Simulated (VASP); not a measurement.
The cell holds one TiS2 (1T layered) monolayer, with vacuum along c.

Here is the system:

```yaml
crystal:
  lattice:
    - [3.41783, 0.00000, 0.00000]
    - [-1.70891, 2.95993, 0.00000]
    - [0.00000, 0.00000, 20.74882]
  atoms:
    - { symbol: S, position: [0.66667, 0.33333, 0.43163] }
    - { symbol: S, position: [0.33333, 0.66667, 0.56837] }
    - { symbol: Ti, position: [0.00000, 0.00000, 0.50000] }
```

Method: PBE GGA, VASP's PBE PAW potentials (set 64) (plane waves; VASP). Settings: 400 eV cut-off, 18×18×1 Γ-centred mesh, first-order Methfessel-Paxton smearing of 0.10 eV, potentials S Ti_sv.

### Question
Predict its energy to cut it from the bulk, per area.

### Answer

```
Item                                          Result
----------------------------------------  ----------
energy to cut it from the bulk, per area  0.8 meV/Å²
```

The cell is a sheet with vacuum, built from TiS2 (1T layered). Plain PBE lacks the dispersion forces that mostly hold such layers together, so this energy is far below the real one.
